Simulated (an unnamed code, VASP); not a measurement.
# Cross-check of Pt8C (C/Pt(111)) between VASP and the unnamed code, part 3 of 3

One calculation is typed for both programs; each brings its own data sets. How far apart do they land? Of the first pair: The structure shown is the start of the unnamed-code relaxation below; VASP solves that cell, so the two are compared at the walk's first step.

VASP 6.6.1 and the unnamed code.

So far. Step 4 (Differences): The forces differ by 12 meV/Å r.m.s., which is 1.4 % of the r.m.s. force of 0.874 eV/Å (both taken over all components). Where the cell holds vacuum, a pressure given here is an average over it and none of the material. Step 5 (unnamed code: relaxation, PBE): This is the run of step 2 again, met here at its other cell.

**6. VASP: single point, PBE, relaxed atoms in a fixed cell, pair 2**

Level of this step: PBE; plane waves and PAW (Pt, C) (VASP).

The same cell, functional, mesh and smearing now go to VASP, with its own data sets.

File INCAR:

```
SYSTEM = Pt8C
PREC = Accurate
ENCUT = 520
EDIFF = 1E-06
NELM = 120
ISMEAR = -1
SIGMA = 0.1
LREAL = .FALSE.
ALGO = Normal
GGA = PE
NBANDS = 104
LASPH = .TRUE.
LORBIT = 11
LWAVE = .FALSE.
LCHARG = .FALSE.
ISIF = 2
LDIPOL = .TRUE.
IDIPOL = 3
DIPOL = 0.5 0.5 0.493
LVHAR = .TRUE.
GGA_COMPAT = .FALSE.
NELMDL = -8
KPAR = 4
```

File POSCAR:

```
Pt8C
1.0
    5.5437171645      0.0000000001      0.0000000000
    2.7718585822      4.8009998959      0.0000000000
    0.0000000000      0.0000000000     26.3905219343
Pt C
16 2
Direct
    1.0000000000      0.0000000000      0.3410315272
    0.1666666666      0.1666666667      0.4267900833
    0.3387920392      0.3224159215      0.5137761953
    0.0221513661      0.9556972678      0.6119476977
    1.0000000000      0.5000000000      0.3410315272
    0.1666666666      0.6666666667      0.4267900833
    0.3383302759      0.8233394481      0.5174866794
    0.0169529667      0.4660940665      0.6049693671
    0.5000000000      0.0000000000      0.3410315272
    0.6666666666      0.1666666667      0.4267900833
    0.8387920392      0.3224159215      0.5137761953
    0.5221513660      0.9556972678      0.6119476977
    0.5000000000      0.5000000000      0.3410315272
    0.6666666666      0.6666666667      0.4267900833
    0.8383302759      0.8233394481      0.5174866794
    0.5169529667      0.4660940665      0.6049693671
    0.1681097526      0.1637804947      0.6504531844
    0.6681097526      0.1637804947      0.6504531844
```

File KPOINTS:

```
Automatic mesh
0
Gamma
6 6 1
0 0 0
```

PAW data sets: Pt and C (PBE family, release 64).

The run is started by

```bash
mpirun -np 4 vasp_std
```

Log:

```text
[banner, memory and clock lines left out]
running    4 mpi-ranks, on    1 nodes
[...]
[... a notice as in an earlier step ...]

 LDA part: xc-table for (Slater+PW92), standard interpolation
 POSCAR, INCAR and KPOINTS ok, starting setup
[...]
entering main loop
       N       E                     dE             d eps       ncg     rms          rms(c)
DAV:   1     0.116343752407E+04    0.11634E+04   -0.74658E+04  2704   0.138E+03
DAV:   2    -0.306321133030E+02   -0.11941E+04   -0.11033E+04  3240   0.285E+02
DAV:   3    -0.115315543659E+03   -0.84683E+02   -0.78154E+02  3256   0.706E+01
DAV:   4    -0.118659818798E+03   -0.33443E+01   -0.32686E+01  3424   0.141E+01
[...]
DAV:  42    -0.108424480668E+03   -0.21200E-05   -0.16410E-07  1856   0.911E-04    0.915E-04
DAV:  43    -0.108424482169E+03   -0.15014E-05   -0.20375E-07  1904   0.829E-04    0.481E-04
DAV:  44    -0.108424482829E+03   -0.65992E-06   -0.70030E-08  1720   0.475E-04
   1 F= -.10842448E+03 E0= -.10805767E+03  d E =-.733616E+00
```

Parts of OUTCAR (step 6):

```text
  Total        5.1981141      0.9802935      4.5501638      0.0000000     -0.3468574      0.0000000
  in kB       11.8570227      2.2360730     10.3790325      0.0000000     -0.7911901      0.0000000
  external PRESSURE =       8.1573761 kB  Pullay stress =       0.0000000 kB

 POSITION                                       TOTAL-FORCE (eV/Angst)
 -----------------------------------------------------------------------------------
      0.00000      0.00000      9.00000         0.000000     -0.009211     -0.474996
      1.38593      0.80017     11.26321         0.000000     -0.104929      0.476730
      2.77186      1.54792     13.55882        -0.000000      0.000379     -0.004663
      2.77186      4.58830     16.14962         0.000000     -0.072725     -0.073962
      1.38593      2.40050      9.00000        -0.000000      0.051757     -0.582912
      2.77186      3.20067     11.26321        -0.000000      0.062227      0.614841
      4.15779      3.95285     13.65674         0.000000     -0.003039      0.009406
      1.38593      2.23772     15.96546        -0.000000      0.133416     -0.109294
      2.77186      0.00000      9.00000         0.000000     -0.009211     -0.474996
      4.15779      0.80017     11.26321         0.000000     -0.104929      0.476730
      5.54372      1.54792     13.55882        -0.000000      0.000379     -0.004663
      5.54372      4.58830     16.14962         0.000000     -0.072725     -0.073962
      4.15779      2.40050      9.00000        -0.000000      0.051757     -0.582912
      5.54372      3.20067     11.26321        -0.000000      0.062227      0.614841
[...]
-----------------------------------------------------------------------------------
    total drift:                                0.000001     -0.000041     -0.000301

  FREE ENERGIE OF THE ION-ELECTRON SYSTEM (eV)
  ---------------------------------------------------
  free  energy   TOTEN  =      -108.4244828289 eV

  energy  without entropy=     -107.6908667534  energy(sigma->0) =     -108.05767479

[... 2 parts as in an earlier step ...]

[... 1 further part left out ...]
[key lines of the parts left out:]
E-fermi :   0.3400
```

**7. Side by side**

What differs besides the data sets and the points named for the pairs above, as far as they apply: the data sets hold 296 valence electrons in the unnamed code (on its PAW soft_1 files) and 168 in VASP. Total energies have different zeros and are not compared.

Compared:

```
                                   quantity  unnamed  VASP  difference
 work function, lower of the two faces (eV)    5.70  5.71        0.00
work function, higher of the two faces (eV)    5.83  5.83       -0.01
```

Forces on 10 of the 18 atoms, those with the largest forces and the largest differences (eV/Å; atoms numbered as in POSCAR):

```
atom        unnamed x, y, z           VASP x, y, z
 Pt1  0.000, -0.009, -0.496  0.000, -0.009, -0.475
 Pt5   0.000, 0.052, -0.604   0.000, 0.052, -0.583
 Pt6    0.000, 0.062, 0.621    0.000, 0.062, 0.615
 Pt8   0.000, 0.001, -0.002   0.000, 0.133, -0.109
 Pt9  0.000, -0.009, -0.496  0.000, -0.009, -0.475
Pt10   0.000, -0.105, 0.480   0.000, -0.105, 0.477
Pt13   0.000, 0.052, -0.604   0.000, 0.052, -0.583
Pt14    0.000, 0.062, 0.621    0.000, 0.062, 0.615
Pt16   0.000, 0.001, -0.002   0.000, 0.133, -0.109
 C18   0.000, -0.002, 0.000   0.000, -0.058, 0.145
```

The forces differ by 49 meV/Å r.m.s., which is 22.7 % of the r.m.s. force of 0.215 eV/Å (both taken over all components). Where the cell holds vacuum, a pressure given here is an average over it and none of the material.

**8. What came out**

* r.m.s. force difference (single point, PBE, start cell, pair 1): 1.4 % of the r.m.s. force
* r.m.s. force difference (single point, PBE, relaxed atoms in a fixed cell, pair 2): 23 % of the r.m.s. force

The r.m.s. force difference is 23 % of the r.m.s. force (single point, PBE, relaxed atoms in a fixed cell, pair 2), beyond the 3 % picked in this series as the mark of a large difference. The data sets hold unlike numbers of valence electrons (296 in the unnamed code and 168 in VASP), so part of the differences may come from the potentials. What causes the difference of the single point, PBE, relaxed atoms in a fixed cell, pair 2 pair stays open here. Such differences can come from data sets, numerical settings and the points named under the comparisons, not from the functional's error against experiment.

[Lines on the potential files, build, host, timing and source positions are cut from VASP's logs without a mark.]

[Logs are printed without paths, hosts, clocks, repeated set-up lines and the standing remarks that a program may print on its own settings, such as how far it seeks lower states.]

[Hosts, paths, dates, database ids (printed as entryN), source tags and the programs' standing remarks are cut or masked in the printed files.]

[VASP runs that did not converge can be left out without a line of their own.]
